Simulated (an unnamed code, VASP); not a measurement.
## Cross-check of HfTe2 between VASP and the unnamed code

Wanted: the spread between two codes on one cell, functional and k mesh. The cell is taken from a series of runs on this material, whose earlier steps may have relaxed, scaled, displaced or heated it; both programs get it as it stands.

Calculated with the unnamed code; plane waves, with VASP 6.6.1 beside it; LDA.

### 1. Starting point

The cell holds 3 atoms: 1 Hf and 2 Te. Cell: a = 3.726 Å, b = 3.783 Å, c = 31.000 Å, α = 90.0°, β = 90.0°, γ = 119.5°. Vacuum lies along c.

As a file:

```
Hf Te
1.0
     3.72588    0.00000    0.00000
    -1.86294    3.29256    0.00000
     0.00000    0.00000   31.00000
Hf Te
1 2
Cartesian
  0.0000 2.2240 10.0000
  1.8629 1.0831 11.8453
  1.8629 1.0831 8.1547
```

### 2. VASP: zone-centre phonons, LDA

Second derivatives magnify differences that forces hide, and they need a tight electronic threshold.

Lines of VASP's logs that name or quote its potential files are left out.

Input file INCAR:

```
SYSTEM = HfTe2
PREC = Accurate
ENCUT = 500
EDIFF = 1E-08
NELM = 120
ISMEAR = 0
SIGMA = 0.02
LREAL = .FALSE.
ALGO = Normal
GGA = PW92
NBANDS = 17
LASPH = .TRUE.
LORBIT = 11
LWAVE = .FALSE.
LCHARG = .FALSE.
ISIF = 2
IBRION = 8
GGA_COMPAT = .FALSE.
NELMDL = -8
KPAR = 2
```

Input file POSCAR:

```
HfTe2
1.0
    3.7258824733      0.0000000000      0.0000000000
   -1.8629412366      3.2925600749      0.0000000000
    0.0000000000      0.0000000000     31.0000000000
Hf Te
1 2
Direct
    0.3377241649      0.6754483299      0.3225806452
    0.6644712508      0.3289425017      0.3821068843
    0.6644712508      0.3289425017      0.2630544061
```

Input file KPOINTS:

```
Automatic mesh
0
Gamma
12 12 1
0 0 0
```

Potentials, in the order of the species: Hf_pv and Te (LDA family, release 64).

Launch:

```bash
> mpirun -np 2 vasp_std
```

Numbers of over 12 decimals in the logs are rounded to 6 here.

Log:

```text
[banner, memory and clock lines left out]
running    2 mpi-ranks, on    1 nodes
 distrk:  each k-point on    1 cores,    2 groups
 distr:  one band on    1 cores,    1 groups

 POSCAR found type information on POSCAR HfTe
 POSCAR found :  2 types and       3 ions
|                                                                             |
|               ----> ADVICE to this user running VASP <----                  |
|                                                                             |
|     You enforced a specific xc type in the INCAR file but a different       |
|     [... a line on the potential file left out ...]
|     I HOPE YOU KNOW WHAT YOU ARE DOING!                                     |
|                                                                             |

 LDA part: xc-table for (Slater(with rela. corr.)+PW92), standard interpolation
 POSCAR, INCAR and KPOINTS ok, starting setup
 FFT: planning ... GRIDC
 FFT: planning ... GRID_SOFT
 FFT: planning ... GRID
 WAVECAR not read
 entering main loop
       N       E                     dE             d eps       ncg     rms          rms(c)
DAV:   1     0.941725191494E+02    0.94173E+02   -0.86250E+03  1838   0.870E+02
DAV:   2    -0.113707352089E+02   -0.10554E+03   -0.10383E+03  1994   0.151E+02
DAV:   3    -0.207694289450E+02   -0.93987E+01   -0.93561E+01  2176   0.446E+01
DAV:   4    -0.210088804470E+02   -0.23945E+00   -0.23919E+00  2369   0.787E+00
DAV:   5    -0.210121789905E+02   -0.32985E-02   -0.32975E-02  2262   0.944E-01
DAV:   6    -0.210122691410E+02   -0.90150E-04   -0.90142E-04  2358   0.119E-01
DAV:   7    -0.210122708329E+02   -0.16919E-05   -0.16913E-05  2318   0.168E-02
DAV:   8    -0.210122708741E+02   -0.41282E-07   -0.41278E-07  2384   0.219E-03    0.448E+01
DAV:   9    -0.202469743290E+02    0.76530E+00   -0.27559E+00  1650   0.693E+00    0.317E+01
DAV:  10    -0.202556652129E+02   -0.86909E-02   -0.20981E+00  1819   0.670E+00    0.122E+01
DAV:  11    -0.201064868243E+02    0.14918E+00   -0.70515E-01  1792   0.347E+00    0.943E-01
DAV:  12    -0.201067030536E+02   -0.21623E-03   -0.39430E-02  1902   0.934E-01    0.133E+00
DAV:  13    -0.201061242129E+02    0.57884E-03   -0.44696E-03  1780   0.338E-01    0.386E-01
DAV:  14    -0.201062925053E+02   -0.16829E-03   -0.46065E-04  1896   0.117E-01    0.521E-01
[...]
DAV:  25    -0.201072158081E+02   -0.20494E-05   -0.53907E-08  1787   0.601E-04    0.527E-04
DAV:  26    -0.201072183860E+02   -0.25779E-05   -0.60324E-08  1561   0.500E-04    0.718E-04
DAV:  27    -0.201072188849E+02   -0.49891E-06   -0.45268E-09  1602   0.164E-04    0.272E-04
DAV:  28    -0.201072193409E+02   -0.45594E-06   -0.39213E-09  1475   0.163E-04    0.138E-04
DAV:  29    -0.201072194331E+02   -0.92236E-07    0.14476E-10  1637   0.616E-05    0.732E-05
DAV:  30    -0.201072194932E+02   -0.60084E-07    0.14271E-10  1398   0.537E-05    0.619E-05
DAV:  31    -0.201072195038E+02   -0.10637E-07    0.59820E-10  1205   0.218E-05    0.761E-06
DAV:  32    -0.201072195078E+02   -0.39377E-08    0.64041E-10  1037   0.126E-05
   1 F= -.20107220E+02 E0= -.20107106E+02  d E =-.227949E-03
 Linear response reoptimize wavefunctions to high precision
DAV:   1    -0.201072195095E+02   -0.17412E-08    0.65045E-10  1339   0.749E-06
DAV:   2    -0.201072195095E+02    0.18190E-11    0.65219E-10   794   0.281E-06
 Linear response DOF=           6
 Linear response progress:
  Degree of freedom:   1/  6
       N       E                     dE             d eps       ncg     rms          rms(c)
RMM:   1    -0.209770029655E+00   -0.20977E+00    0.48564E+00  2725   0.128E+01
RMM:   2    -0.218802892149E+00   -0.90329E-02   -0.39286E-02  3833   0.121E+00    0.597E-01
RMM:   3    -0.218582481258E+00    0.22041E-03   -0.23882E-03  5315   0.216E-01    0.274E-01
RMM:   4    -0.218311771017E+00    0.27071E-03   -0.21920E-04  5427   0.652E-02    0.172E-01
[...]
RMM:   8    -0.218084754791E+00    0.93438E-06    0.10116E-05  5940   0.118E-03    0.155E-03
RMM:   9    -0.218084279921E+00    0.47487E-06    0.45253E-06  5890   0.507E-04    0.218E-04
RMM:  10    -0.218084062749E+00    0.21717E-06    0.30824E-06  6066   0.233E-04    0.745E-05
RMM:  11    -0.218083957937E+00    0.10481E-06    0.15176E-06  5855   0.127E-04    0.399E-05
RMM:  12    -0.218083877864E+00    0.80073E-07    0.99843E-07  6160   0.718E-05    0.314E-05
RMM:  13    -0.218083835514E+00    0.42349E-07    0.62427E-07  6017   0.437E-05    0.102E-05
RMM:  14    -0.218083823704E+00    0.11811E-07    0.42329E-07  5946   0.278E-05    0.501E-06
RMM:  15    -0.218083818312E+00    0.53919E-08    0.24836E-07  4693   0.174E-05    0.733E-06
RMM:  16    -0.218083814907E+00    0.34048E-08    0.15629E-07  4166   0.117E-05    0.399E-06
RMM:  17    -0.218083814293E+00    0.61411E-09    0.97713E-08  3473   0.796E-06    0.185E-06
 first order change of Fermi-energy  -0.58532E-03
 force on displaced ion       1 direction 1 :  -4.195   0.005   0.000
 Linear response progress:
  Degree of freedom:   2/  6
       N       E                     dE             d eps       ncg     rms          rms(c)
RMM:   1    -0.210450640815E+00   -0.21045E+00    0.48585E+00  1584   0.129E+01
RMM:   2    -0.219025081649E+00   -0.85744E-02   -0.39394E-02  2236   0.122E+00    0.617E-01
[...]
RMM:   6    -0.265078530666E+00    0.97384E-04   -0.38989E-05  2813   0.262E-02    0.723E-03
RMM:   7    -0.265086373358E+00   -0.78427E-05    0.30178E-06  3288   0.910E-03    0.981E-03
RMM:   8    -0.265093011845E+00   -0.66385E-05    0.24730E-05  3260   0.439E-03    0.694E-03
RMM:   9    -0.265097291628E+00   -0.42798E-05    0.26236E-05  3154   0.295E-03    0.190E-03
RMM:  10    -0.265095819958E+00    0.14717E-05    0.17432E-05  3112   0.168E-03    0.426E-04
RMM:  11    -0.265095248296E+00    0.57166E-06    0.13316E-05  2968   0.115E-03    0.492E-04
RMM:  12    -0.265094912826E+00    0.33547E-06    0.85415E-06  3271   0.631E-04    0.334E-04
RMM:  13    -0.265094508307E+00    0.40452E-06    0.57683E-06  2857   0.555E-04    0.118E-04
RMM:  14    -0.265094574286E+00   -0.65979E-07    0.43477E-06  3222   0.287E-04    0.162E-04
RMM:  15    -0.265094598600E+00   -0.24314E-07    0.27572E-06  3165   0.178E-04    0.650E-05
RMM:  16    -0.265094554953E+00    0.43648E-07    0.18396E-06  2981   0.164E-04    0.697E-05
RMM:  17    -0.265094568532E+00   -0.13580E-07    0.88891E-07  3301   0.697E-05    0.536E-05
RMM:  18    -0.265094501183E+00    0.67349E-07    0.74579E-07  3046   0.747E-05    0.102E-05
RMM:  19    -0.265094477198E+00    0.23985E-07    0.44982E-07  3127   0.425E-05    0.226E-05
RMM:  20    -0.265094491288E+00   -0.14090E-07    0.28156E-07  2996   0.278E-05    0.860E-06
RMM:  21    -0.265094492482E+00   -0.11937E-08    0.15814E-07  2919   0.176E-05    0.279E-06
RMM:  22    -0.265094493848E+00   -0.13667E-08    0.12207E-07  2852   0.884E-06    0.245E-06
RMM:  23    -0.265094492907E+00    0.94108E-09    0.68997E-08  2558   0.610E-06    0.172E-06
 first order change of Fermi-energy   0.18823E-03
 force on displaced ion       1 direction 3 :   0.000   0.002 -12.418
 Linear response progress:
  Degree of freedom:   4/  6
       N       E                     dE             d eps       ncg     rms          rms(c)
RMM:   1    -0.422081165102E-01   -0.42208E-01    0.37631E-02  6149   0.101E+00
RMM:   2    -0.431754374842E-01   -0.96732E-03   -0.18377E-03  4566   0.230E-01    0.260E-01
RMM:   3    -0.432601650805E-01   -0.84728E-04   -0.25623E-04  4346   0.848E-02    0.157E-01
RMM:   4    -0.434765004479E-01   -0.21634E-03   -0.10850E-04  4282   0.536E-02    0.873E-03
RMM:   5    -0.434596933981E-01    0.16807E-04   -0.60078E-06  4618   0.142E-02    0.542E-03
RMM:   6    -0.434486378117E-01    0.11056E-04   -0.76833E-07  4592   0.502E-03    0.296E-03
RMM:   7    -0.434461031210E-01    0.25347E-05   -0.70875E-08  4792   0.149E-03    0.139E-03
RMM:   8    -0.434459112306E-01    0.19189E-06    0.18054E-09  4961   0.446E-04    0.522E-04
RMM:   9    -0.434461974860E-01   -0.28626E-06   -0.79553E-09  4841   0.149E-04    0.143E-04
RMM:  10    -0.434462402215E-01   -0.42736E-07    0.12967E-10  4943   0.515E-05    0.267E-05
RMM:  11    -0.434462240193E-01    0.16202E-07   -0.30474E-09  4845   0.170E-05    0.181E-05
RMM:  12    -0.434461924488E-01    0.31570E-07   -0.18727E-09  4454   0.121E-05    0.427E-06
RMM:  13    -0.434461937009E-01   -0.12521E-08   -0.48436E-10  4785   0.640E-06    0.259E-06
 first order change of Fermi-energy   0.31755E-03
 force on displaced ion       2 direction 1 :  -1.834   0.019  -0.002
 Linear response progress:
  Degree of freedom:   5/  6
       N       E                     dE             d eps       ncg     rms          rms(c)
RMM:   1    -0.428777748619E-01   -0.42878E-01    0.39690E-02  3556   0.103E+00
RMM:   2    -0.436696367482E-01   -0.79186E-03   -0.20276E-03  2663   0.240E-01    0.289E-01
RMM:   3    -0.437490875631E-01   -0.79451E-04   -0.27041E-04  2508   0.891E-02    0.176E-01
RMM:   4    -0.439547150784E-01   -0.20563E-03   -0.10732E-04  2479   0.545E-02    0.109E-02
RMM:   5    -0.439420734579E-01    0.12642E-04   -0.59827E-06  2725   0.150E-02    0.601E-03
RMM:   6    -0.439315189880E-01    0.10554E-04   -0.11533E-06  2568   0.537E-03    0.440E-03
RMM:   7    -0.439269297187E-01    0.45893E-05   -0.38477E-08  2830   0.210E-03    0.295E-03
RMM:   8    -0.439270571706E-01   -0.12745E-06   -0.79039E-08  2742   0.857E-04    0.832E-04
RMM:   9    -0.439263058421E-01    0.75133E-06    0.72954E-09  2752   0.277E-04    0.277E-04
RMM:  10    -0.439265049356E-01   -0.19909E-06   -0.31043E-09  2642   0.116E-04    0.105E-04
RMM:  11    -0.439264929899E-01    0.11946E-07   -0.97195E-10  2729   0.422E-05    0.254E-05
RMM:  12    -0.439264659717E-01    0.27018E-07   -0.12253E-09  2706   0.222E-05    0.133E-05
RMM:  13    -0.439264620857E-01    0.38860E-08   -0.19845E-09  2658   0.130E-05    0.473E-06
 first order change of Fermi-energy  -0.10657E+01
 force on displaced ion       2 direction 2 :  -0.000  -2.719  -0.336
 Linear response progress:
  Degree of freedom:   6/  6
       N       E                     dE             d eps       ncg     rms          rms(c)
RMM:   1    -0.826646378577E-01   -0.82665E-01    0.64199E-02  3514   0.110E+00
RMM:   2    -0.825240887565E-01    0.14055E-03   -0.26889E-03  2779   0.262E-01    0.464E-01
RMM:   3    -0.823411296424E-01    0.18296E-03   -0.48233E-04  2468   0.105E-01    0.255E-01
RMM:   4    -0.823225223826E-01    0.18607E-04   -0.16657E-04  2438   0.566E-02    0.768E-02
RMM:   5    -0.823094423178E-01    0.13080E-04   -0.31306E-05  2456   0.266E-02    0.143E-02
RMM:   6    -0.823005590973E-01    0.88832E-05   -0.18709E-06  2669   0.818E-03    0.841E-03
RMM:   7    -0.822954341268E-01    0.51250E-05   -0.59341E-07  2680   0.396E-03    0.308E-03
RMM:   8    -0.822969048795E-01   -0.14708E-05   -0.64365E-08  2567   0.138E-03    0.242E-03
RMM:   9    -0.822985310211E-01   -0.16261E-05   -0.72691E-08  2693   0.863E-04    0.866E-04
RMM:  10    -0.822992461808E-01   -0.71516E-06   -0.28095E-08  2626   0.443E-04    0.260E-04
RMM:  11    -0.822997305336E-01   -0.48435E-06   -0.56458E-09  2714   0.256E-04    0.143E-04
RMM:  12    -0.823007484308E-01   -0.10179E-05   -0.44480E-08  2738   0.445E-04    0.382E-04
RMM:  13    -0.823008015262E-01   -0.53095E-07    0.31259E-09  2766   0.111E-04    0.158E-04
RMM:  14    -0.823011435104E-01   -0.34198E-06   -0.11282E-08  2752   0.179E-04    0.108E-04
RMM:  15    -0.823012211559E-01   -0.77645E-07   -0.24222E-08  2834   0.981E-05    0.409E-05
RMM:  16    -0.823012573293E-01   -0.36173E-07    0.57390E-08  2824   0.778E-05    0.453E-05
RMM:  17    -0.823012579725E-01   -0.64326E-09   -0.32836E-08  2826   0.360E-05    0.248E-05
 first order change of Fermi-energy   0.13303E+01
 force on displaced ion       2 direction 3 :  -0.000  -0.288  -9.115
 Linear response finished
```

Hardware: 2 MPI ranks of Intel Xeon Platinum 8488C (Sapphire Rapids), shared host.

OUTCAR, selected parts (step 2):

```text
ion  position               nearest neighbor table
   1  0.338  0.675  0.323-   2 2.83   3 2.83   2 2.86   3 2.86   2 2.86   3 2.86
   2  0.664  0.329  0.382-   1 2.83   1 2.86   1 2.86
   3  0.664  0.329  0.263-   1 2.83   1 2.86   1 2.86

  LATTYP: Found a base centered orthorhombic cell.
 ALAT       =     3.7258824733
 B/A-ratio  =     1.7673987832
 C/A-ratio  =     8.3201765547

 Subroutine GETGRP returns: Found  4 space group operations
 (whereof  2 operations were pure point group operations)

The static configuration has the point symmetry C_1h.
 The point group associated with its full space group is C_2v.

 Found     43 irreducible k-points:

   k-points           NKPTS =     43   k-points in BZ     NKDIM =     43   number of bands    NBANDS=     17

   dimension x,y,z NGX =    28 NGY =   28 NGZ =  240
   dimension x,y,z NGXF=    56 NGYF=   56 NGZF=  480

   ENCUT  =  500.0 eV  36.75 Ry    6.06 a.u.   6.79  6.90 56.52*2*pi/ulx,y,z

   NELECT =      22.0000    total number of electrons

 k-points in reciprocal lattice and weights: Automatic mesh
   0.00000000  0.00000000  0.00000000       0.007
   0.08333333 -0.00000000  0.00000000       0.028
   0.16666667 -0.00000000  0.00000000       0.028
   0.25000000  0.00000000  0.00000000       0.028
   0.33333333  0.00000000  0.00000000       0.028
   0.41666667 -0.00000000  0.00000000       0.028
   0.50000000  0.00000000  0.00000000       0.014
   0.00000000  0.08333333  0.00000000       0.014
   0.08333333  0.08333333  0.00000000       0.028
[...]
0.16666667  0.41666667  0.00000000       0.014
   0.00000000  0.50000000  0.00000000       0.007

 average (electrostatic) potential at core
       1 -45.7956       2 -97.2917       3 -97.2917

  Total        0.4865435      0.3657115      0.0542746      0.0000000      0.0000000      0.0000000
  in kB        2.0497822      1.5407234      0.2286561      0.0000000      0.0000000      0.0000000
  external PRESSURE =       1.2730539 kB  Pullay stress =       0.0000000 kB

  energy-cutoff  :      500.00
  volume of cell :      380.30
      direct lattice vectors                 reciprocal lattice vectors
     3.725882473  0.000000000  0.000000000     0.268392792  0.151857518  0.000000000
    -1.862941237  3.292560075  0.000000000     0.000000000  0.303715035  0.000000000
     0.000000000  0.000000000 31.000000000     0.000000000  0.000000000  0.032258065

 POSITION                                       TOTAL-FORCE (eV/Angst)
 -----------------------------------------------------------------------------------
     -0.00000      2.22395     10.00000         0.000000      0.000439      0.000000
      1.86294      1.08306     11.84531        -0.000000     -0.000219      0.016672
      1.86294      1.08306      8.15469        -0.000000     -0.000219     -0.016672
 -----------------------------------------------------------------------------------
    total drift:                                0.000000     -0.000507     -0.000006

 Eigenvectors and eigenvalues of the dynamical matrix
 ----------------------------------------------------

   1 f  =    5.376346 THz    33.780578 2PiTHz  179.335598 cm-1    22.234770 meV
             X         Y         Z           dx          dy          dz
     -0.000000  2.223954 10.000000    -0.000000    0.000000   -0.766966
      1.862941  1.083063 11.845313     0.000000    0.014848    0.453499
      1.862941  1.083063  8.154687    -0.000000   -0.014848    0.453499

   2 f  =    4.821198 THz    30.292483 2PiTHz  160.817870 cm-1    19.938866 meV
             X         Y         Z           dx          dy          dz
     -0.000000  2.223954 10.000000    -0.000000   -0.117863   -0.000000
      1.862941  1.083063 11.845313     0.000000    0.068810    0.698798
      1.862941  1.083063  8.154687     0.000000    0.068810   -0.698798

   3 f  =    3.733797 THz    23.460141 2PiTHz  124.546076 cm-1    15.441738 meV
             X         Y         Z           dx          dy          dz
     -0.000000  2.223954 10.000000    -0.000000   -0.750764    0.000000
      1.862941  1.083063 11.845313     0.000000    0.454423   -0.108061
      1.862941  1.083063  8.154687     0.000000    0.454423    0.108061

   4 f  =    3.121980 THz    19.615977 2PiTHz  104.138033 cm-1    12.911465 meV
             X         Y         Z           dx          dy          dz
     -0.000000  2.223954 10.000000    -0.767652    0.000000   -0.000000
      1.862941  1.083063 11.845313     0.453161   -0.000000    0.000000
      1.862941  1.083063  8.154687     0.453161   -0.000000   -0.000000

   5 f  =    2.104189 THz    13.221007 2PiTHz   70.188178 cm-1     8.702221 meV
             X         Y         Z           dx          dy          dz
     -0.000000  2.223954 10.000000    -0.000000    0.000000   -0.015920
      1.862941  1.083063 11.845313    -0.000000   -0.706951    0.009684
      1.862941  1.083063  8.154687     0.000000    0.706951    0.009684

   6 f  =    1.738069 THz    10.920607 2PiTHz   57.975725 cm-1     7.188071 meV
             X         Y         Z           dx          dy          dz
     -0.000000  2.223954 10.000000    -0.000000    0.000000   -0.000000
      1.862941  1.083063 11.845313     0.707107   -0.000000    0.000000
      1.862941  1.083063  8.154687    -0.707107    0.000000    0.000000

   7 f/i=    0.000689 THz     0.004328 2PiTHz    0.022974 cm-1     0.002848 meV
             X         Y         Z           dx          dy          dz
     -0.000000  2.223954 10.000000     0.000000   -0.000000   -0.641491
      1.862941  1.083063 11.845313     0.000000   -0.000207   -0.542443
      1.862941  1.083063  8.154687     0.000000    0.000207   -0.542443

   8 f/i=    0.002701 THz     0.016969 2PiTHz    0.090084 cm-1     0.011169 meV
             X         Y         Z           dx          dy          dz
     -0.000000  2.223954 10.000000     0.640867   -0.000000    0.000000
      1.862941  1.083063 11.845313     0.542812   -0.000000    0.000000
      1.862941  1.083063  8.154687     0.542812   -0.000000    0.000000

   9 f/i=    0.042592 THz     0.267612 2PiTHz    1.420706 cm-1     0.176145 meV
             X         Y         Z           dx          dy          dz
     -0.000000  2.223954 10.000000    -0.000000   -0.649971    0.000000
      1.862941  1.083063 11.845313    -0.000000   -0.537369   -0.001899
      1.862941  1.083063  8.154687    -0.000000   -0.537369    0.001899

 ELASTIC MODULI CONTR FROM IONIC RELAXATION (kBar)
 Direction    XX          YY          ZZ          XY          YZ          ZX
 --------------------------------------------------------------------------------
 XX         -80.1723    -17.2732   -107.0263     -0.0000     -0.0000      0.0000
 YY         -17.2732    -45.2318   -114.4323     -0.0000      0.0000     -0.0000
 ZZ        -107.0263   -114.4323   -344.0081     -0.0000      0.0000     -0.0000
 XY          -0.0000     -0.0000     -0.0000    -59.7499      0.0000     -0.0000
 YZ          -0.0000      0.0000      0.0000      0.0000    -61.3505     -0.0000
 ZX           0.0000     -0.0000     -0.0000     -0.0000     -0.0000    -39.7655
 --------------------------------------------------------------------------------
```

Harder data sets than Hf_pv exist (the GW ones), and pressures, volumes and forces can shift noticeably with them.

(Part 1 of 2 ends here.)

[Lines on the potential files, build, host, timing and source positions are cut from VASP's logs without a mark.]

[Logs are printed without paths, hosts, clocks, repeated set-up lines and the standing remarks that a program may print on its own settings, such as how far it seeks lower states.]

[Hosts, paths, dates, database ids (printed as entryN), source tags and the programs' standing remarks are cut or masked in the printed files.]

[VASP runs that did not converge can be left out without a line of their own.]
